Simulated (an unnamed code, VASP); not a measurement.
**BaH2: VASP beside the unnamed code**

Wanted: the spread between two codes on one cell, functional and k mesh. The cell is generated by rule, not measured, and may not be a known phase. The cell comes out of the VASP series on this material, whose earlier steps may have relaxed, scaled or displaced it; both programs get it as it stands.

Program: the unnamed code. Level of theory: plane waves, with VASP 6.6.1 beside it; zone-centre phonons at PBEsol. Results are calculated unless marked as measured.

The structure was built from a prototype and need not be the compound's stable phase.

### 1. The starting structure

The structure is trigonal, space group P-3m1 (No. 164). The conventional cell has a = 3.889 Å, b = 3.889 Å, c = 6.075 Å, α = 90.00°, β = 90.00°, γ = 120.00°. Nearest to Ba lie 6 H at 2.53 Å. Nearest to H lie 3 Ba at 2.53 Å. Farther neighbours are not listed.

Coordinates:

```cif
data_structure
_symmetry_space_group_name_H-M 'P 1'
_symmetry_Int_Tables_number 1
_cell_length_a 3.8891
_cell_length_b 3.8891
_cell_length_c 6.0754
_cell_angle_alpha 90.000
_cell_angle_beta 90.000
_cell_angle_gamma 120.000
_cell_volume 79.58
loop_
_atom_site_label
_atom_site_type_symbol
_atom_site_fract_x
_atom_site_fract_y
_atom_site_fract_z
_atom_site_occupancy
Ba1 Ba 0.00000 0.00000 0.00000 1
H2 H 0.33333 0.66667 0.19337 1
H3 H 0.66667 0.33333 0.80663 1
```

### 2. VASP: zone-centre phonons, PBEsol

Second derivatives magnify differences that forces hide, and they need a tight electronic threshold.

Lines of VASP's logs that name or quote its potential files are left out.

INCAR reads:

```
SYSTEM = BaH2
PREC = Accurate
ENCUT = 400
EDIFF = 1E-08
NELM = 100
ISMEAR = 0
SIGMA = 0.02
LREAL = .FALSE.
ALGO = Normal
GGA = PS
NBANDS = 12
LORBIT = 11
LWAVE = .FALSE.
LCHARG = .FALSE.
KPAR = 4
IBRION = 8
LEPSILON = .TRUE.
```

POSCAR reads:

```
BaH2
1.0
    3.8890879980      0.0000000000      0.0000000000
   -1.9445439990      3.3680490030      0.0000000000
    0.0000000000      0.0000000000      6.0754300000
Ba H
1 2
Direct
    0.0000000000      0.0000000000      0.0000000000
    0.3333333330      0.6666666670      0.1933749905
    0.6666666670      0.3333333330      0.8066250095
```

KPOINTS reads:

```
Automatic mesh
0
Gamma
12 12 8
0 0 0
```

PAW data sets: Ba_sv and H (PBE family, release 64).

Started as:

```bash
mpirun -np 4 vasp_std
```

Numbers of over 12 decimals in the logs are rounded to 6 here.

What it wrote:

```text
[banner, memory and clock lines left out]
running    4 mpi-ranks, on    1 nodes
 distrk:  each k-point on    1 cores,    4 groups
 distr:  one band on    1 cores,    1 groups

 POSCAR found type information on POSCAR BaH
 POSCAR found :  2 types and       3 ions
|                                                                             |
|               ----> ADVICE to this user running VASP <----                  |
|                                                                             |
|     You enforced a specific xc type in the INCAR file but a different       |
|     [... a line on the potential file left out ...]
|     I HOPE YOU KNOW WHAT YOU ARE DOING!                                     |
|                                                                             |

 LDA part: xc-table for (Slater+PW92), standard interpolation
 POSCAR, INCAR and KPOINTS ok, starting setup
 FFT: planning ... GRIDC
 FFT: planning ... GRID_SOFT
 FFT: planning ... GRID
 WAVECAR not read
 entering main loop
       N       E                     dE             d eps       ncg     rms          rms(c)
DAV:   1     0.546978298486E+02    0.54698E+02   -0.42517E+03  3144   0.662E+02
DAV:   2    -0.684714120467E+01   -0.61545E+02   -0.58568E+02  4068   0.138E+02
DAV:   3    -0.103304584040E+02   -0.34833E+01   -0.34673E+01  4172   0.363E+01
DAV:   4    -0.104352755924E+02   -0.10482E+00   -0.10477E+00  4352   0.562E+00
DAV:   5    -0.104375224547E+02   -0.22469E-02   -0.22467E-02  4444   0.699E-01    0.621E+00
DAV:   6    -0.942469149006E+01    0.10128E+01   -0.76609E-01  3732   0.397E+00    0.335E+00
DAV:   7    -0.909007106229E+01    0.33462E+00   -0.10900E+00  3872   0.433E+00    0.746E-01
DAV:   8    -0.910593585906E+01   -0.15865E-01   -0.69763E-02  3664   0.138E+00    0.243E-01
DAV:   9    -0.911418825806E+01   -0.82524E-02   -0.22321E-02  3556   0.664E-01    0.151E-01
DAV:  10    -0.911479632979E+01   -0.60807E-03   -0.12288E-03  3768   0.149E-01    0.408E-02
DAV:  11    -0.911541526628E+01   -0.61894E-03   -0.66541E-04  3512   0.114E-01    0.339E-02
DAV:  12    -0.911544352444E+01   -0.28258E-04   -0.15596E-04  3940   0.539E-02    0.335E-03
DAV:  13    -0.911544861373E+01   -0.50893E-05   -0.12588E-05  3716   0.165E-02    0.573E-03
DAV:  14    -0.911544911433E+01   -0.50060E-06   -0.11560E-06  4116   0.626E-03    0.517E-04
DAV:  15    -0.911544916319E+01   -0.48861E-07   -0.98054E-08  3892   0.174E-03    0.449E-04
DAV:  16    -0.911544915587E+01    0.73214E-08   -0.74613E-09  3972   0.474E-04
   1 F= -.91154492E+01 E0= -.91154492E+01  d E =-.294348E-38
 Linear response reoptimize wavefunctions to high precision
DAV:   1    -0.911544915261E+01    0.32575E-08   -0.16012E-09  3868   0.194E-04
DAV:   2    -0.911544915261E+01    0.45475E-11   -0.55806E-11  2164   0.458E-05
 Linear response G [H, r] |phi>, progress :
  Direction:   1
       N       E                     dE             d eps       ncg     rms
RMM:   1    -0.432100071925E+02   -0.43210E+02    0.34589E+02  6974   0.800E+01
RMM:   2    -0.451378545807E+02   -0.19278E+01   -0.84905E+00  6117   0.140E+01
RMM:   3    -0.455059080169E+02   -0.36805E+00   -0.20527E+00  7187   0.460E+00
RMM:   4    -0.455477674503E+02   -0.41859E-01   -0.21486E-01  7337   0.137E+00
RMM:   5    -0.455533947687E+02   -0.56273E-02   -0.29380E-02  7530   0.453E-01
RMM:   6    -0.455540763462E+02   -0.68158E-03   -0.24622E-03  7348   0.123E-01
RMM:   7    -0.455541412947E+02   -0.64948E-04   -0.33550E-04  7478   0.391E-02
RMM:   8    -0.455541496180E+02   -0.83233E-05   -0.29279E-04  7398   0.125E-02
RMM:   9    -0.455541507593E+02   -0.11413E-05   -0.16483E-04  7538   0.458E-03
RMM:  10    -0.455541509775E+02   -0.21820E-06    0.15946E-05  7112   0.175E-03
RMM:  11    -0.455541510296E+02   -0.52094E-07   -0.31409E-05  6660   0.710E-04
RMM:  12    -0.455541510527E+02   -0.23087E-07   -0.54466E-06  5945   0.361E-04
RMM:  13    -0.455541510430E+02    0.97435E-08   -0.87610E-06  5302   0.227E-04
RMM:  14    -0.455541510319E+02    0.11079E-07    0.30897E-06  4918   0.181E-04
RMM:  15    -0.455541510253E+02    0.66120E-08   -0.65350E-06  4618   0.164E-04
RMM:  16    -0.455541510117E+02    0.13541E-07   -0.71510E-06  4387   0.158E-04
RMM:  17    -0.455541510117E+02    0.47685E-10   -0.27458E-06  4175   0.157E-04
RMM:  18    -0.455541510175E+02   -0.57714E-08   -0.43503E-06  3987   0.157E-04
 Linear response G [H, r] |phi>, progress :
  Direction:   2
       N       E                     dE             d eps       ncg     rms
RMM:   1    -0.421339543024E+02   -0.42134E+02    0.35907E+02  7001   0.802E+01
RMM:   2    -0.455707392313E+02   -0.34368E+01   -0.11092E+01  6284   0.148E+01
RMM:   3    -0.459853310588E+02   -0.41459E+00   -0.23855E+00  7421   0.487E+00
RMM:   4    -0.460303973616E+02   -0.45066E-01   -0.26191E-01  7516   0.139E+00
[...]
RMM:  12    -0.694038170916E+00    0.17937E-05   -0.10398E-06 16744   0.177E-04    0.928E-06
 change of polarisation eV/A/(eV/A) component  1 :     1.232     0.052     0.026
 dielectric tensor                  component  1 :     3.802     0.119     0.059
 Linear response to external field, progress :
  Direction:   2
       N       E                     dE             d eps       ncg     rms          rms(c)
RMM:   1    -0.610353303298E+00   -0.61035E+00   -0.22448E+00 18645   0.310E+00
[...]
change of polarisation eV/A/(eV/A) component  3 :     0.014    -0.008     0.660
 dielectric tensor                  component  3 :     0.033    -0.018     2.501
 Linear response DOF=           4
 Linear response progress:
  Degree of freedom:   1/  4
       N       E                     dE             d eps       ncg     rms          rms(c)
RMM:   1    -0.181995273626E+00   -0.18200E+00    0.27162E-01 13137   0.299E+00
RMM:   2    -0.188454051756E+00   -0.64588E-02   -0.29207E-02 13751   0.688E-01    0.677E-02
RMM:   3    -0.188918897013E+00   -0.46485E-03   -0.18999E-03 17068   0.176E-01    0.456E-02
RMM:   4    -0.189060868945E+00   -0.14197E-03   -0.17545E-04 16096   0.654E-02    0.146E-02
RMM:   5    -0.189188845702E+00   -0.12798E-03   -0.21043E-05 16704   0.212E-02    0.334E-03
RMM:   6    -0.189234851063E+00   -0.46005E-04   -0.43865E-06 17013   0.706E-03    0.651E-04
RMM:   7    -0.189241364120E+00   -0.65131E-05   -0.26063E-06 17137   0.249E-03    0.215E-04
RMM:   8    -0.189239531404E+00    0.18327E-05   -0.11871E-06 18624   0.698E-04    0.566E-05
RMM:   9    -0.189238957981E+00    0.57342E-06   -0.44091E-07 17065   0.282E-04    0.341E-05
RMM:  10    -0.189239424864E+00   -0.46688E-06   -0.25428E-07 17840   0.127E-04    0.592E-06
RMM:  11    -0.189239469631E+00   -0.44767E-07   -0.11298E-07 18800   0.453E-05    0.292E-06
RMM:  12    -0.189239480806E+00   -0.11175E-07   -0.33220E-08 18836   0.186E-05    0.160E-06
RMM:  13    -0.189239467679E+00    0.13128E-07   -0.23573E-08 17638   0.108E-05    0.835E-07
RMM:  14    -0.189239471100E+00   -0.34213E-08   -0.10979E-08 15771   0.712E-06    0.139E-07
 first order change of Fermi-energy   0.13571E-03
 force on displaced ion       1 direction 1 :  -3.493   0.000   0.000
 Born effective charge ion    1 direction 1 :   2.565   0.000   0.000
 Linear response progress:
  Degree of freedom:   2/  4
       N       E                     dE             d eps       ncg     rms          rms(c)
RMM:   1    -0.230269548956E+00   -0.23027E+00    0.25379E-01  5422   0.291E+00
RMM:   2    -0.240016326601E+00   -0.97468E-02   -0.31101E-02  5336   0.655E-01    0.817E-02
RMM:   3    -0.241066074959E+00   -0.10497E-02   -0.23522E-03  6542   0.171E-01    0.628E-02
RMM:   4    -0.242039951914E+00   -0.97388E-03   -0.21334E-04  5322   0.937E-02    0.170E-02
RMM:   5    -0.241873520990E+00    0.16643E-03   -0.26386E-05  6481   0.211E-02    0.429E-03
RMM:   6    -0.241911784310E+00   -0.38263E-04   -0.64962E-06  5827   0.115E-02    0.143E-03
RMM:   7    -0.241918479878E+00   -0.66956E-05   -0.13661E-06  6510   0.449E-03    0.471E-04
RMM:   8    -0.241918837800E+00   -0.35792E-06   -0.25072E-07  6798   0.175E-03    0.192E-04
RMM:   9    -0.241915392804E+00    0.34450E-05   -0.17680E-08  6962   0.669E-04    0.144E-04
RMM:  10    -0.241915434183E+00   -0.41379E-07   -0.89270E-08  7378   0.263E-04    0.446E-05
RMM:  11    -0.241915783061E+00   -0.34888E-06   -0.75468E-08  7428   0.113E-04    0.184E-05
RMM:  12    -0.241915836103E+00   -0.53042E-07   -0.13084E-08  7720   0.445E-05    0.910E-06
RMM:  13    -0.241915831705E+00    0.43979E-08    0.13391E-08  7248   0.231E-05    0.135E-06
 first order change of Fermi-energy  -0.18900E-04
 force on displaced ion       1 direction 3 :   0.000  -0.000  -1.688
 Born effective charge ion    1 direction 3 :   0.000   0.000   1.605
 Linear response progress:
  Degree of freedom:   3/  4
       N       E                     dE             d eps       ncg     rms          rms(c)
RMM:   1    -0.164723821201E-01   -0.16472E-01   -0.81193E-03 30374   0.452E-01
RMM:   2    -0.163207877028E-01    0.15159E-03   -0.51675E-04 27117   0.988E-02    0.905E-02
RMM:   3    -0.166787061803E-01   -0.35792E-03   -0.17862E-04 28296   0.566E-02    0.507E-02
RMM:   4    -0.174497194048E-01   -0.77101E-03   -0.12832E-04 25454   0.554E-02    0.405E-03
RMM:   5    -0.174957602044E-01   -0.46041E-04   -0.11975E-05 30059   0.124E-02    0.171E-03
RMM:   6    -0.174991164049E-01   -0.33562E-05   -0.15740E-06 30741   0.445E-03    0.621E-04
RMM:   7    -0.175048657900E-01   -0.57494E-05   -0.20910E-07 30694   0.167E-03    0.234E-04
RMM:   8    -0.175024513554E-01    0.24144E-05   -0.17746E-07 32342   0.608E-04    0.776E-05
RMM:   9    -0.175035950030E-01   -0.11436E-05   -0.14681E-07 31781   0.289E-04    0.261E-05
RMM:  10    -0.175031515850E-01    0.44342E-06   -0.62525E-09 33626   0.103E-04    0.986E-06
RMM:  11    -0.175032451161E-01   -0.93531E-07   -0.28907E-08 34963   0.376E-05    0.348E-06
RMM:  12    -0.175032398473E-01    0.52688E-08   -0.17491E-09 34607   0.144E-05    0.128E-06
 first order change of Fermi-energy   0.10517E-04
 force on displaced ion       2 direction 1 :  -2.444  -0.000  -0.000
 Born effective charge ion    2 direction 1 :  -1.282  -0.000   0.000
 Linear response progress:
  Degree of freedom:   4/  4
       N       E                     dE             d eps       ncg     rms          rms(c)
RMM:   1    -0.165813441570E-01   -0.16581E-01   -0.81171E-03  6435   0.432E-01
RMM:   2    -0.166153996734E-01   -0.34056E-04   -0.31190E-04  6224   0.763E-02    0.951E-02
RMM:   3    -0.168673640047E-01   -0.25196E-03   -0.15543E-04  5944   0.528E-02    0.505E-02
RMM:   4    -0.175026737880E-01   -0.63531E-03   -0.17861E-04  5803   0.551E-02    0.573E-03
RMM:   5    -0.175588079386E-01   -0.56134E-04   -0.14023E-05  6039   0.155E-02    0.272E-03
RMM:   6    -0.175351791377E-01    0.23629E-04   -0.29026E-06  6467   0.623E-03    0.892E-04
RMM:   7    -0.175416612931E-01   -0.64822E-05   -0.50261E-07  6265   0.312E-03    0.382E-04
RMM:   8    -0.175354552343E-01    0.62061E-05   -0.14022E-07  7067   0.124E-03    0.168E-04
RMM:   9    -0.175360033431E-01   -0.54811E-06   -0.18160E-08  6963   0.464E-04    0.386E-05
RMM:  10    -0.175360916718E-01   -0.88329E-07    0.87707E-09  7503   0.179E-04    0.157E-05
RMM:  11    -0.175360407627E-01    0.50909E-07    0.14360E-09  7090   0.717E-05    0.592E-06
RMM:  12    -0.175360211484E-01    0.19614E-07    0.51412E-09  7664   0.270E-05    0.302E-06
RMM:  13    -0.175360016477E-01    0.19501E-07    0.16815E-09  7139   0.119E-05    0.978E-07
RMM:  14    -0.175360134938E-01   -0.11846E-07    0.12302E-09  7273   0.504E-06    0.775E-07
RMM:  15    -0.175360091185E-01    0.43753E-08    0.11779E-09  5853   0.266E-06    0.254E-07
 first order change of Fermi-energy  -0.16403E+01
 force on displaced ion       2 direction 3 :   0.000  -0.000  -1.563
 Born effective charge ion    2 direction 3 :  -0.000   0.000  -0.802
 Born effective charges drift removed
 Linear response finished
```

(Continued in part 2 of 2.)

[Lines on the potential files, build, host, timing and source positions are cut from VASP's logs without a mark.]

[Logs are printed without paths, hosts, clocks, repeated set-up lines and the standing remarks that a program may print on its own settings, such as how far it seeks lower states.]

[Hosts, paths, dates, database ids (printed as entryN), source tags and the programs' standing remarks are cut or masked in the printed files.]
